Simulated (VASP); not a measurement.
All values below come from PBE GGA, VASP's PBE PAW potentials (set 64) (plane waves; VASP).

The input files of a VASP run:

**INCAR**
```
ALGO = Normal
EDIFF = 1E-8
ENCUT = 520
GGA = PE
ISMEAR = 0
LASPH = T
LCHARG = F
LEPSILON = T
LREAL = F
LWAVE = F
NELM = 100
PREC = Accurate
SIGMA = 0.01
SYSTEM = BN
```

**KPOINTS**
```
kpoints
0
gamma
 12 12 12
```

**POSCAR**
```
BN
1
    0.0000000000     1.8247227387     1.8247227387
    1.8247227387     0.0000000000     1.8247227387
    1.8247227387     1.8247227387     0.0000000000
B N
1 1
Direct
  0.0000000000   0.0000000000   0.0000000000
  0.2500000000   0.2500000000   0.2500000000
```

POTCAR, in this order: B N (PBE.64 set). Program: vasp_std.

The run wrote:

**OUTCAR**
```
 ion  position               nearest neighbor table
   1  0.000  0.000  0.000-   2 1.58   2 1.58   2 1.58   2 1.58
   2  0.250  0.250  0.250-   1 1.58   1 1.58   1 1.58   1 1.58
  LATTYP: Found a face centered cubic cell.
 ALAT       =     3.6494454774
 Subroutine PRICEL returns:
 Original cell was already a primitive cell.
 Subroutine GETGRP returns: Found 24 space group operations
The static configuration has the point symmetry T_d .
The dynamic configuration has the point symmetry T_d .
 Subroutine INISYM returns: Found 24 space group operations
 Subroutine IBZKPT returns following result:
 Found     72 irreducible k-points:

 Following reciprocal coordinates:
            Coordinates               Weight
  0.000000  0.000000  0.000000      1.000000
  0.083333  0.000000  0.000000      8.000000
  0.166667  0.000000  0.000000      8.000000
  0.250000  0.000000  0.000000      8.000000
  0.333333  0.000000  0.000000      8.000000
  0.416667  0.000000  0.000000      8.000000
  0.500000  0.000000  0.000000      4.000000
  0.083333  0.083333  0.000000      6.000000
  0.166667  0.083333  0.000000     24.000000
...
```

### OUTCAR
```


 HEAD OF MICROSCOPIC STATIC DIELECTRIC TENSOR (INDEPENDENT PARTICLE, excluding Hartree and local field effects)
 ------------------------------------------------------
           4.730241     0.000000    -0.000000
           0.000000     4.730241    -0.000000
          -0.000000     0.000000     4.730241
 ------------------------------------------------------

 MACROSCOPIC STATIC DIELECTRIC TENSOR (including local field effects in DFT)
 ------------------------------------------------------
           4.635995     0.000000    -0.000000
          -0.000000     4.635995     0.000000
          -0.000000     0.000000     4.635995
 ------------------------------------------------------

 PIEZOELECTRIC TENSOR (including local field effects)  for field in x, y, z        (e  Angst)
          XX          YY          ZZ          XY          YZ          ZX
  --------------------------------------------------------------------------------
  x     0.00000     0.00000    -0.00000     0.00000    -0.78739     0.00000
  y    -0.00000     0.00000     0.00000     0.00000     0.00000    -0.78739
  z    -0.00000    -0.00000     0.00000    -0.78739     0.00000     0.00000

 PIEZOELECTRIC TENSOR (including local field effects)  for field in x, y, z        (C/m^2)
          XX          YY          ZZ          XY          YZ          ZX
  --------------------------------------------------------------------------------
  x     0.00000     0.00000    -0.00000     0.00000    -1.03819     0.00000
  y    -0.00000     0.00000     0.00000     0.00000     0.00000    -1.03819
  z    -0.00000    -0.00000     0.00000    -1.03819     0.00000     0.00000

 BORN EFFECTIVE CHARGES (including local field effects) (in |e|, cummulative output)
 ---------------------------------------------------------------------------------
 ion    1
    1     1.92068    -0.00000    -0.00000
    2     0.00000     1.92068    -0.00000
    3     0.00000     0.00000     1.92068
 ion    2
    1    -1.92068     0.00000     0.00000
    2     0.00000    -1.92068     0.00000
    3    -0.00000    -0.00000    -1.92068
```
(Selected blocks of OUTCAR.)

The compound is BN in the zinc blende structure. This cell is one point of a volume scan, at 1.02 of the reference volume.
